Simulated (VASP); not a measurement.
Ag4PdF8 (a cell with a defect), 13 atoms in the cell. The cell holds a defect, 13 atoms: a = 5.926 Å, b = 6.117 Å, c = 5.265 Å, α = 92.83°, β = 91.60°, γ = 88.02°. The cell was built by a generator and needn't be a form met in nature.

```yaml
Program: VASP 6.6.1
Task: single point
Functional: PBE
Potentials_or_basis: VASP PAW PBE potentials, release 64 (F, Ag, Pd)
Cutoff: 520 eV
k_mesh: 3 × 3 × 3
Occupations: fermi-dirac, width 0.1 eV
Spin: no spin polarisation
Dipole_correction: no
Further_INCAR_settings: ALGO = Fast; EDIFF = 1e-07; NBANDS = 67
```

Potentials or basis: VASP PAW PBE potentials, release 64 (F, Ag, Pd).

Run with:

```console
$ cat potpaw_PBE.64/F/POTCAR potpaw_PBE.64/Ag/POTCAR potpaw_PBE.64/Pd/POTCAR > POTCAR
$ mpirun -np 1 vasp_std > vasp.out
```

Hardware: 1 thread of Intel(R) Xeon(R) 6975P-C (Granite Rapids), on a shared host.

Problem. How long does it take, and how much memory?

Solution. Wall time 120 s on 1 thread of Intel(R) Xeon(R) 6975P-C (Granite Rapids) (shared host), peak memory 0.38 GiB. Counts: scf iterations 21, k points 14.
